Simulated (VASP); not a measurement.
# Cd2SeS (P1) in VASP: single point with r2SCAN

Aim: the single point of Cd2SeS with r2SCAN.

Program: VASP 6.6.1. These are calculated values, not measurements. Logs are shortened: lines on timing, memory, paths and dates and some standing lists are left out, and cuts for length are marked.

### Step 1. The cell of the first run

The typed cell holds 16 atoms: a = 8.495 Å, b = 8.495 Å, c = 6.001 Å, α = 90.00°, β = 90.00°, γ = 90.00°.

### Step 2. Single point, r2SCAN

The input, POSCAR:

```
Cd2SeS
1.0
    8.4954953613      0.0000000000      0.0000000000
    0.0000000000      8.4954953613      0.0000000000
    0.0000000000      0.0000000000      6.0010680162
S Cd Se
4 8 4
Direct
    0.0016432238     -0.0000687423      0.0019934785
   -0.0002191750      0.5000093366      0.0024503972
    0.5007012327      0.0091484954     -0.0082060393
    0.4945436165      0.5026216622     -0.0074225121
   -0.0017132609      0.2519506996      0.7574575039
    0.2505923327     -0.0015846045      0.2343434529
   -0.0010125366      0.7495861900      0.7646360594
    0.2474899827      0.4982691203      0.2359186725
    0.5043172667      0.2488282213      0.7611708429
    0.7505303374     -0.0001643224      0.2426986323
    0.5017203611      0.7490017626      0.7656363813
    0.7493053353      0.4993727640      0.2392780745
    0.2520299181      0.2467931428      0.5018321725
    0.2529980782      0.7489882260      0.4958574027
    0.7517662865      0.2527153402      0.5049714471
    0.7469868124      0.7496988379      0.4955312941
```

The input, INCAR.step1:

```
PREC = Accurate ; ENCUT = 520
ISMEAR = -1 ; SIGMA = 0.026
LREAL = Auto ; LASPH = T
NELM = 80 ; NBANDS = 86
GGA = PE ; ALGO = Normal
EDIFF = 1E-4 ; LWAVE = T
LCHARG = F
```

The input, INCAR.step2:

```
PREC = Accurate ; ENCUT = 520
EDIFF = 1E-7 ; ISMEAR = -1
SIGMA = 0.026 ; LREAL = Auto
LASPH = T ; NELM = 80
ALGO = Normal ; ISIF = 2
LWAVE = F ; LCHARG = T
METAGGA = R2SCAN ; LMIXTAU = T
LELF = T ; LVHAR = T
NBANDS = 86 ; ISTART = 1
```

The input, KPOINTS:

```
regular mesh
0
Gamma
  2 2 2
```

Potentials or basis: VASP PAW PBE potentials, release 64 (S, Cd, Se).

Launch:

```bash
> cat potpaw_PBE.64/S/POTCAR potpaw_PBE.64/Cd/POTCAR potpaw_PBE.64/Se/POTCAR > POTCAR
> cp INCAR.step1 INCAR
> mpirun -np 1 vasp_std > vasp.out
> cp INCAR.step2 INCAR
> mpirun -np 1 vasp_std > vasp.out
```

OUTCAR:

```text
PREC = Accurate
   ENCUT = 520
   EDIFF = 1E-7
   ISMEAR = -1
   LREAL = Auto
   LASPH = T
   NELM = 80
   ISIF = 2
   METAGGA = R2SCAN
   ISTART = 1

 ion  position               nearest neighbor table
   1  0.002  1.000  0.002-   6 2.53   7 2.56  10 2.58   5 2.60
   2  1.000  0.500  0.002-   8 2.53   7 2.56  12 2.56   5 2.57
   3  0.501  0.009  0.992-   9 2.46   6 2.58  11 2.59  10 2.60
   4  0.495  0.503  0.993-  11 2.50   8 2.56   9 2.57  12 2.62
   5  0.998  0.252  0.757-   2 2.57  15 2.58   1 2.60  13 2.65
   6  0.251  0.998  0.234-   1 2.53   3 2.58  14 2.64  13 2.65
[... 8 lines left out ...]
  15  0.752  0.253  0.505-   5 2.58   9 2.60  12 2.63  10 2.66
  16  0.747  0.750  0.496-  10 2.61  12 2.62  11 2.64   7 2.68

  LATTYP: Found a simple tetragonal cell.
 ALAT       =     8.4954953613
 C/A-ratio  =     0.7063823545

  Lattice vectors:

 A1 = (   8.4954953613,   0.0000000000,   0.0000000000)
 A2 = (   0.0000000000,   8.4954953613,   0.0000000000)
 A3 = (   0.0000000000,   0.0000000000,   6.0010680162)

Analysis of symmetry for initial positions (statically):
=====================================================================
 Subroutine PRICEL returns:
 Original cell was already a primitive cell.

 Routine SETGRP: Setting up the symmetry group for a
 simple tetragonal supercell.

 Subroutine GETGRP returns: Found  1 space group operations
 (whereof  1 operations were pure point group operations)
 out of a pool of 16 trial point group operations.

The static configuration has the point symmetry C_1 .

Analysis of symmetry for dynamics (positions and initial velocities):
=====================================================================
 Subroutine PRICEL returns:
 Original cell was already a primitive cell.

 Routine SETGRP: Setting up the symmetry group for a
 simple tetragonal supercell.

 Subroutine GETGRP returns: Found  1 space group operations
 (whereof  1 operations were pure point group operations)
 out of a pool of 16 trial point group operations.

The dynamic configuration has the point symmetry C_1 .

 Subroutine INISYM returns: Found  1 space group operations
 (whereof  1 operations are pure point group operations),
 and found     1 'primitive' translations

----------------------------------------------------------------------------------------

                                     Primitive cell

  volume of cell :     433.1177

  direct lattice vectors                    reciprocal lattice vectors
     8.495495361  0.000000000  0.000000000     0.117709440  0.000000000  0.000000000
     0.000000000  8.495495361  0.000000000     0.000000000  0.117709440  0.000000000
     0.000000000  0.000000000  6.001068016     0.000000000  0.000000000  0.166637005

  length of vectors
     8.495495361  8.495495361  6.001068016     0.117709440  0.117709440  0.166637005

  position of ions in fractional coordinates (direct lattice)
     0.001643224  0.999931258  0.001993478
     0.999780825  0.500009337  0.002450397
     0.500701233  0.009148495  0.991793961
     0.494543617  0.502621662  0.992577488
     0.998286739  0.251950700  0.757457504
     0.250592333  0.998415395  0.234343453
[... 8 lines left out ...]
     0.751766287  0.252715340  0.504971447
     0.746986812  0.749698838  0.495531294

  ion indices of the primitive-cell ions
   primitive index   ion index
                 1           1
                 2           2
                 3           3
                 4           4
                 5           5
                 6           6
[... 8 lines left out ...]
                15          15
                16          16

----------------------------------------------------------------------------------------

 KPOINTS: regular mesh

Automatic generation of k-mesh.
 Grid dimensions read from file:
 generate k-points for:    2    2    2

 Generating k-lattice:

  Cartesian coordinates                     Fractional coordinates (reciprocal lattice)
     0.058854720  0.000000000  0.000000000     0.500000000  0.000000000  0.000000000
     0.000000000  0.058854720  0.000000000     0.000000000  0.500000000  0.000000000
     0.000000000  0.000000000  0.083318502     0.000000000  0.000000000  0.500000000

  Length of vectors
     0.058854720  0.058854720  0.083318502

  Shift w.r.t. Gamma in fractional coordinates (k-lattice)
     0.000000000  0.000000000  0.000000000

 Subroutine IBZKPT returns following result:
 ===========================================

 Found      8 irreducible k-points:

 Following reciprocal coordinates:
            Coordinates               Weight
  0.000000  0.000000  0.000000      1.000000
  0.500000  0.000000  0.000000      1.000000
  0.000000  0.500000  0.000000      1.000000
  0.500000  0.500000  0.000000      1.000000
  0.000000  0.000000  0.500000      1.000000
  0.500000  0.000000  0.500000      1.000000
  0.000000  0.500000  0.500000      1.000000
  0.500000  0.500000  0.500000      1.000000
   k-points           NKPTS =      8   k-points in BZ     NKDIM =      8   number of bands    NBANDS=     86
   number of dos      NEDOS =    301   number of ions     NIONS =     16
   total plane-waves  NPLWV = 196608
   dimension x,y,z NGX =    64 NGY =   64 NGZ =   48
   dimension x,y,z NGXF=   128 NGYF=  128 NGZF=   96
   ions per type =               4   8   4
   NGX,Y,Z   is equivalent  to a cutoff of  12.52, 12.52, 13.30 a.u.
   NGXF,Y,Z  is equivalent  to a cutoff of  25.05, 25.05, 26.59 a.u.
 SYSTEM =  unknown system
   PREC   = accura    normal or accurate (medium, high low for compatibility)
   ISTART =      1    job   : 0-new  1-cont  2-samecut
   ICHARG =      0    charge: 1-file 2-atom 10-const
   ISPIN  =      1    spin polarized calculation?
   LNONCOLLINEAR =      F non collinear calculations
   LSORBIT =      F    spin-orbit coupling
   LASPH  =      T    aspherical Exc in radial PAW
   ENCUT  =  520.0 eV  38.22 Ry    6.18 a.u.  15.80 15.80 11.16*2*pi/ulx,y,z
   NELM   =     80;   NELMIN=  2; NELMDL=  0     # of ELM steps
   EDIFF  = 0.1E-06   stopping-criterion for ELM
   LREAL  =      T    real-space projection
   EDIFFG = 0.1E-05   stopping-criterion for IOM
   NSW    =      0    number of steps for IOM
   IBRION =     -1    ionic relax: 0-MD 1-quasi-New 2-CG
   NFREE  =      0    steps in history (QN), initial steepest desc. (CG)
   ISIF   =      2    stress and relaxation
   ISYM   =      2    0-nonsym 1-usesym 2-fastsym
   POTIM  = 0.5000    time-step for ionic-motion
   TEBEG  =    0.0;   TEEND  =   0.0 temperature during run
   PSTRESS=    0.0 pullay stress
   NELECT =     144.0000    total number of electrons
   NUPDOWN=      -1.0000    fix difference up-down
   EMIN   =  10.00;   EMAX   =-10.00  energy-range for DOS
   EFERMI =   0.00;   METHOD = LEGACY
   ISMEAR =    -1;   SIGMA  =   0.03  broadening in eV -4-tet -1-fermi 0-gaus
   EFERMI_NEDOS =   21; number of points for ismear=-14 and -15
   IALGO  =     38    algorithm
   IMIX   =      4    mixing-type and parameters
     AMIX     =   0.40;   BMIX     =  1.00
     AMIX_MAG =   1.60;   BMIX_MAG =  1.00
  volume/ion in A,a.u.               =      27.07       182.68
  Fermi-wavevector in a.u.,A,eV,Ry     =   1.134123  2.143183 17.500304  1.286236
  Thomas-Fermi vector in A             =   2.270827
   LORBIT       =      0    0 simple, 1 ext, 2 COOP (PROOUT), +10 PAW based schemes
   METAGGA = R2SCAN    functional components
   LHFCALC =     F    Hartree Fock is set to
   AEXX    =    0.0000 exact exchange contribution
   IVDW    =     0    specifies the selected vdW correction
   LEPSILON=     F    determine dielectric tensor
   LRPA    =     F    only Hartree local field effects (RPA)
 non-spin polarized calculation
  energy-cutoff  :      520.00
  volume of cell :      433.12
 maximum number of plane-waves:     11712
 NGX is ok and might be reduce to    64
   NGX = 31   NGY = 31   NGZ = 23

 number of electron     144.0000020 magnetization

 Free energy of the ion-electron system (eV)
  ---------------------------------------------------
  ext. energy  EPLUGINS =         0.00000000
  ---------------------------------------------------
  free energy    TOTEN  =      -262.11299538 eV

  energy without entropy =     -262.11299538  energy(sigma->0) =     -262.11299538

 E-fermi :   1.3268     XC(G=0):  -9.4612

 val. band max:        0.6970846560   @ k =   0.0000   0.0000   0.0000
 cond. band min:       1.9030311782   @ k =   0.0000   0.0000   0.0000
 fundamental gap:      1.2059465222
 Fermi energy:         1.3268085403

 k-point     1 :       0.0000    0.0000    0.0000
  band No.  band energies     occupation
      1     -12.1704      2.00000
      2     -11.8355      2.00000
      3     -11.8195      2.00000
      4     -11.7660      2.00000
      5     -11.7615      2.00000
      6     -11.6720      2.00000
[... 76 lines left out ...]
     83       5.2504      0.00000
     84       6.7226      0.00000

 k-point     2 :       0.5000    0.0000    0.0000
  band No.  band energies     occupation
      1     -12.0764      2.00000
      2     -11.9826      2.00000
      3     -11.7991      2.00000
      4     -11.7471      2.00000
      5     -11.7232      2.00000
      6     -11.6908      2.00000
[... 76 lines left out ...]
     83       5.6477      0.00000
     84       5.8324      0.00000

 k-point     3 :       0.0000    0.5000    0.0000
  band No.  band energies     occupation
      1     -12.0582      2.00000
      2     -12.0093      2.00000
      3     -11.7766      2.00000
      4     -11.7509      2.00000
      5     -11.7195      2.00000
      6     -11.7048      2.00000
[... 76 lines left out ...]
     83       5.6356      0.00000
     84       5.7432      0.00000

 k-point     4 :       0.5000    0.5000    0.0000
  band No.  band energies     occupation
      1     -11.9913      2.00000
      2     -11.9292      2.00000
      3     -11.8811      2.00000
      4     -11.8545      2.00000
      5     -11.7138      2.00000
      6     -11.6755      2.00000
[... 76 lines left out ...]
     83       6.2328      0.00000
     84       6.2699      0.00000

 k-point     5 :       0.0000    0.0000    0.5000
  band No.  band energies     occupation
      1     -11.9585      2.00000
      2     -11.9204      2.00000
      3     -11.8156      2.00000
      4     -11.7973      2.00000
      5     -11.7604      2.00000
      6     -11.6909      2.00000
[... 76 lines left out ...]
     83       6.3147      0.00000
     84       6.3524      0.00000

 k-point     6 :       0.5000    0.0000    0.5000
  band No.  band energies     occupation
      1     -11.9397      2.00000
      2     -11.8713      2.00000
      3     -11.8515      2.00000
      4     -11.7781      2.00000
      5     -11.7245      2.00000
      6     -11.7193      2.00000
[... 76 lines left out ...]
     83       6.5942      0.00000
     84       6.6386      0.00000

 k-point     7 :       0.0000    0.5000    0.5000
  band No.  band energies     occupation
      1     -11.9229      2.00000
      2     -11.8767      2.00000
      3     -11.8368      2.00000
      4     -11.8321      2.00000
      5     -11.7421      2.00000
      6     -11.7109      2.00000
[... 76 lines left out ...]
     83       6.6200      0.00000
     84       6.6800      0.00000

 k-point     8 :       0.5000    0.5000    0.5000
  band No.  band energies     occupation
      1     -11.9063      2.00000
      2     -11.8422      2.00000
      3     -11.8122      2.00000
      4     -11.7969      2.00000
      5     -11.7768      2.00000
      6     -11.7509      2.00000
[... 76 lines left out ...]
     83       6.8246      0.00000
     84       6.9203      0.00000
 [bands above 84 left out]

------------------------ aborting loop because EDIFF is reached ----------------------------------------

  FORCE on cell =-STRESS in cart. coord.  units (eV):
  Direction    XX          YY          ZZ          XY          YZ          ZX
  --------------------------------------------------------------------------------------
  -------------------------------------------------------------------------------------
  Total        0.6769363      1.6811773      0.7178669      0.0474726     -0.8790532      0.0428600
  in kB        2.5041044      6.2189653      2.6555135      0.1756092     -3.2517698      0.1585465
  external PRESSURE =       3.7928611 kB  Pullay stress =       0.0000000 kB

 VOLUME and BASIS-vectors are now :
 -----------------------------------------------------------------------------
  energy-cutoff  :      520.00
  volume of cell :      433.12
      direct lattice vectors                 reciprocal lattice vectors
     8.495495361  0.000000000  0.000000000     0.117709440  0.000000000  0.000000000
     0.000000000  8.495495361  0.000000000     0.000000000  0.117709440  0.000000000
     0.000000000  0.000000000  6.001068016     0.000000000  0.000000000  0.166637005

 POSITION                                       TOTAL-FORCE (eV/Angst)
 -----------------------------------------------------------------------------------
      0.01396      8.49491      0.01196        -0.198167      0.079858     -0.136681
      8.49363      4.24783      0.01471        -0.166100     -0.031852     -0.135560
      4.25370      0.07772      5.95182         0.119272     -0.623404      0.440941
      4.20139      4.27002      5.95653         0.301853     -0.212567      0.335016
      8.48094      2.14045      4.54555         0.298174     -0.089805      0.218450
      2.12891      8.48203      1.40631         0.112711      0.050043      0.063794
[... 8 lines left out ...]
      6.38663      2.14694      3.03037        -0.082304     -0.086589     -0.372494
      6.34602      6.36906      2.97372         0.168082      0.006036      0.222545
 -----------------------------------------------------------------------------------
    total drift:                                0.008956      0.009335      0.013951

  FREE ENERGIE OF THE ION-ELECTRON SYSTEM (eV)
  ---------------------------------------------------
  free  energy   TOTEN  =      -262.1129953774 eV

  energy  without entropy=     -262.1129953773  energy(sigma->0) =     -262.11299538
```

Run time: 38 min. Hardware: 1 thread of Oxide Virtual Turin-like, shared host; peak memory 0.58 GiB.

Results:

| Quantity | Value |
| --- | --- |
| Free energy | -262.1130 eV |
| Pressure | 0.4 GPa |
| Largest force | 0.773 eV/Å |
| Band gap on the k mesh | 1.21 eV |

Forces in eV/Å, atoms in the order of the input:
```
S   -0.198  0.080 -0.137
S   -0.166 -0.032 -0.136
S    0.119 -0.623  0.441
S    0.302 -0.213  0.335
Cd   0.298 -0.090  0.218
Cd   0.113  0.050  0.064
Cd   0.088  0.046 -0.205
Cd   0.114 -0.084  0.179
Cd  -0.214  0.383 -0.155
Cd  -0.055  0.140 -0.180
Cd  -0.109  0.292 -0.130
Cd  -0.180 -0.005 -0.199
Se  -0.039  0.120 -0.129
Se  -0.159  0.017  0.184
Se  -0.082 -0.087 -0.372
Se   0.168  0.006  0.223
```

Stress tensor (GPa, compression positive):
```
 0.25  0.02  0.02
 0.02  0.62 -0.33
 0.02 -0.33  0.27
```

Caveat: the k points lie up to 0.52 Å⁻¹ apart; the atoms stand as in a frame of molecular dynamics; the PAW data sets were made with another functional, which shifts forces and pressure a little.
